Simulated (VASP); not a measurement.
MnSb (NiAs type) is relaxed at rising pressure, each step from the one before. Symmetry mostly holds the structure type, and other phases were not tried. The mesh follows the cell, and a change of mesh leaves a small step in the series. Between 30 and 45 GPa the cell also changes shape abruptly: c falls from 5.04 to 4.52 Å while a grows, within the same space group. The 45 GPa row thus belongs to another state than the rows before it, not to a smooth continuation of them.

Here is the system:

```xyz
4
Lattice="1.9915 -3.4493 0.0000 1.9915 3.4493 0.0000 0.0000 0.0000 5.4473" Properties=species:S:1:pos:R:3 pbc="T T T"
Mn     0.0000     0.0000     2.7237
Mn     0.0000     0.0000     0.0000
Sb     1.9915     1.1498     1.3618
Sb     1.9915    -1.1498     4.0855
```
Starting moments (μB, in the order of the record's atoms Mn Mn Sb Sb): 2.8 2.8 -0.1 -0.1.

Level of theory: PBEsol GGA, VASP's PBE PAW potentials (set 64) (plane waves; VASP). Settings: 500 eV cut-off, 9×9×6 Γ-centred mesh, first-order Methfessel-Paxton smearing of 0.10 eV, potentials Mn_pv Sb.

Unless said otherwise, spin-orbit coupling is left out, though it shifts the bands of the heavy elements here.

Energy and stress use the plane-wave basis of the starting cell.

```tsv
P (GPa)	V (Å³/atom)	H − H(0) (eV/atom)	space group	gap on the mesh (eV)	k-mesh
0	18.71	0.000	P6_3/mmc	0.00	9×9×6
5	___	___	P6_3/mmc	0.00	9×9×6
10	16.88	1.105	P6_3/mmc	0.00	9×9×6
20	15.85	2.125	P6_3/mmc	0.00	9×9×6
30	15.02	3.083	P6_3/mmc	0.00	9×9×6
45	___	___	P6_3/mmc	0.00	9×9×7
```

**Question.** Fill in the missing entries.

**Answer.** 
- 45, V (Å³/atom): 14.01
- 45, H − H(0) (eV/atom): 4.377
- 5, V (Å³/atom): 17.65
- 5, H − H(0) (eV/atom): 0.568

Pressures at which the relaxation failed are left out.

The compound is MnSb in the NiAs type structure. Each step started from ferromagnetic Mn moments, which can shrink under pressure; other spin orders were not tried in this run.
